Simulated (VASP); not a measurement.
The cell holds one Be (hcp) (1 0 -1 0) slab, with vacuum along c, ions free to move until forces fall under 0.03 eV/Å, no reconstruction beyond this cell, dipole correction on.

```yaml
crystal:
  lattice:
    - [3.55771, 0.00000, 0.00000]
    - [0.00000, 2.26684, 0.00000]
    - [0.00000, 0.00000, 30.55340]
  atoms:
    - { symbol: Be, position: [0.25000, 0.50000, 0.28446] }
    - { symbol: Be, position: [0.75000, 0.00000, 0.26860] }
    - { symbol: Be, position: [0.25000, 0.00000, 0.34802] }
    - { symbol: Be, position: [0.75000, 0.50000, 0.33011] }
    - { symbol: Be, position: [0.25000, 0.50000, 0.41297] }
    - { symbol: Be, position: [0.75000, 0.00000, 0.39317] }
    - { symbol: Be, position: [0.25000, 0.00000, 0.47848] }
    - { symbol: Be, position: [0.75000, 0.50000, 0.45669] }
    - { symbol: Be, position: [0.25000, 0.50000, 0.54331] }
    - { symbol: Be, position: [0.75000, 0.00000, 0.52152] }
    - { symbol: Be, position: [0.25000, 0.00000, 0.60683] }
    - { symbol: Be, position: [0.75000, 0.50000, 0.58703] }
    - { symbol: Be, position: [0.25000, 0.50000, 0.66989] }
    - { symbol: Be, position: [0.75000, 0.00000, 0.65198] }
    - { symbol: Be, position: [0.25000, 0.00000, 0.73140] }
    - { symbol: Be, position: [0.75000, 0.50000, 0.71554] }
```

All values below come from PBE GGA, VASP's PBE PAW potentials (set 64) (plane waves; VASP). Numerical set-up: 400 eV cut-off, 8×12×1 Γ-centred mesh, first-order Methfessel-Paxton smearing of 0.10 eV, potentials Be.

Slab and bulk use different k-meshes, so the surface energy is good to a few per cent at best.

Problem. Predict its surface energy, work function, band gap (on the k-mesh).

Solution. 
| Item | Value |
|---|---|
| surface energy | 1.85 J/m^2 |
| work function | 4.54 eV |
| band gap (on the k-mesh) | none (metal, semimetal or under 0.01 eV) |

The cell is a thin slab with vacuum, built from Be (hcp): (100) face.
